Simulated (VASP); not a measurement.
Computed with PBE GGA, VASP's PBE PAW potentials (set 64) (plane waves; VASP 6.6.1).

A VASP calculation is set up with these files.

**KPOINTS**
```
Automatic mesh
0
Gamma
8 8 8
0 0 0
```

**INCAR**
```
EDIFFG = -0.02
EDIFF = 1E-6   # SCF stop (eV)
IBRION = 2
ISIF = 3   # ions, shape and volume
ISMEAR = 0
LWAVE = .False.
SYSTEM = PbSe
LMAXMIX = 4   # l cut-off of mixed one-centre charges
GGA = PE
LCHARG = .False.
PREC = Accurate
ALGO = Normal   # blocked Davidson
LASPH = .True.   # aspherical one-centre terms
PSTRESS = 450
ENCUT = 500
SIGMA = 0.05
LREAL = .False.
NSW = 40
NELM = 100   # most electronic steps
```

POSCAR:
```
PbSe
1
    0.0000000000     2.7190775317     2.7190775317
    2.7190775317     0.0000000000     2.7190775317
    2.7190775317     2.7190775317     0.0000000000
Pb Se
1 1
Direct
  0.0000000000   0.0000000000   0.0000000000
  0.5000000000   0.5000000000   0.5000000000
```

POTCAR, in this order: Pb_d Se (PBE.64 set). Program: vasp_std.

What VASP printed:

File OUTCAR:
```
 ion  position               nearest neighbor table
   1  0.000  0.000  0.000-   2 2.72   2 2.72   2 2.72   2 2.72   2 2.72   2 2.72
   2  0.500  0.500  0.500-   1 2.72   1 2.72   1 2.72   1 2.72   1 2.72   1 2.72
  LATTYP: Found a face centered cubic cell.
 ALAT       =     5.4381550634
 Subroutine PRICEL returns:
 Original cell was already a primitive cell.
 Subroutine GETGRP returns: Found 48 space group operations
The static configuration has the point symmetry O_h .
The dynamic configuration has the point symmetry O_h .
 Subroutine INISYM returns: Found 48 space group operations
 Subroutine IBZKPT returns following result:
 Found     29 irreducible k-points:

 Following reciprocal coordinates:
            Coordinates               Weight
  0.000000  0.000000  0.000000      1.000000
  0.125000  0.000000  0.000000      8.000000
  0.250000  0.000000  0.000000      8.000000
  0.375000  0.000000  0.000000      8.000000
  0.500000  0.000000  0.000000      4.000000
  0.125000  0.125000  0.000000      6.000000
  0.250000  0.125000  0.000000     24.000000
  0.375000  0.125000  0.000000     24.000000
  0.500000  0.125000  0.000000     24.000000
 -0.375000  0.125000  0.000000     24.000000
 -0.250000  0.125000  0.000000     24.000000
 -0.125000  0.125000  0.000000     12.000000
  0.250000  0.250000  0.000000      6.000000
  0.375000  0.250000  0.000000     24.000000
  0.500000  0.250000  0.000000     24.000000
 -0.375000  0.250000  0.000000     24.000000
 -0.250000  0.250000  0.000000     12.000000
  0.375000  0.375000  0.000000      6.000000
  0.500000  0.375000  0.000000     24.000000
 -0.375000  0.375000  0.000000     12.000000
  0.500000  0.500000  0.000000      3.000000
  0.375000  0.250000  0.125000     24.000000
  0.500000  0.250000  0.125000     48.000000
 -0.375000  0.250000  0.125000     24.000000
...
```

**OSZICAR**
```
       N       E                     dE             d eps       ncg     rms          rms(c)
DAV:   1     0.159052190347E+03    0.15905E+03   -0.10138E+04   818   0.159E+03
DAV:   2     0.516174013649E+01   -0.15389E+03   -0.15014E+03   830   0.378E+02
DAV:   3    -0.619994759373E+01   -0.11362E+02   -0.11109E+02  1106   0.105E+02
DAV:   4    -0.641472235365E+01   -0.21477E+00   -0.21469E+00   878   0.158E+01
DAV:   5    -0.642183885498E+01   -0.71165E-02   -0.71164E-02  1154   0.294E+00    0.530E+00
DAV:   6    -0.626558880009E+01    0.15625E+00   -0.27668E-01  1190   0.674E+00    0.328E+00
DAV:   7    -0.624981689558E+01    0.15772E-01   -0.12180E-01  1076   0.279E+00    0.102E+00
DAV:   8    -0.624968999456E+01    0.12690E-03   -0.12599E-02  1018   0.173E+00    0.197E-01
DAV:   9    -0.624975742775E+01   -0.67433E-04   -0.75668E-04  1040   0.423E-01    0.907E-02
DAV:  10    -0.624974757496E+01    0.98528E-05   -0.13140E-04  1140   0.174E-01    0.183E-02
DAV:  11    -0.624974987494E+01   -0.23000E-05   -0.27185E-05  1082   0.840E-02    0.195E-02
DAV:  12    -0.624974800294E+01    0.18720E-05   -0.33229E-06   920   0.145E-02    0.454E-03
DAV:  13    -0.624974778248E+01    0.22046E-06   -0.53874E-07   514   0.106E-02
   1 F= 0.50429239E+01 E0= 0.50429239E+01  d E =0.504292E+01
```

**OUTCAR**
```
------------------------ aborting loop because EDIFF is reached ----------------------------------------
  FORCE on cell =-STRESS in cart. coord.  units (eV):
  Direction    XX          YY          ZZ          XY          YZ          ZX
  --------------------------------------------------------------------------------------
  Total       11.3279357     11.3279357     11.3279357      0.0000000     -0.0000000     -0.0000000
  in kB      451.4052314    451.4052314    451.4052314      0.0000000     -0.0000000     -0.0000000
  external PRESSURE =       1.4052314 kB  Pullay stress =     450.0000000 kB
  volume of cell :       40.21
      direct lattice vectors                 reciprocal lattice vectors
     0.000000000  2.719077532  2.719077532    -0.183885893  0.183885893  0.183885893
     2.719077532  0.000000000  2.719077532     0.183885893 -0.183885893  0.183885893
     2.719077532  2.719077532  0.000000000     0.183885893  0.183885893 -0.183885893
  FREE ENERGIE OF THE ION-ELECTRON SYSTEM (eV)
  ---------------------------------------------------
  free  energy   TOTEN  =        -6.2497477825 eV

  energy  without entropy=       -6.2497477825  energy(sigma->0) =       -6.24974778
  enthalpy is  TOTEN    =         5.0429238702 eV   P V=       11.2926716527

 reached required accuracy - stopping structural energy minimisation
```
(Selected blocks of OUTCAR.)

The compound is PbSe in the rock salt structure. It was relaxed first under an external pressure of 45 GPa. Real PbSe has left rock salt for the CsCl structure well below this pressure, so the cell is a hypothetical one, held in rock salt by its symmetry.
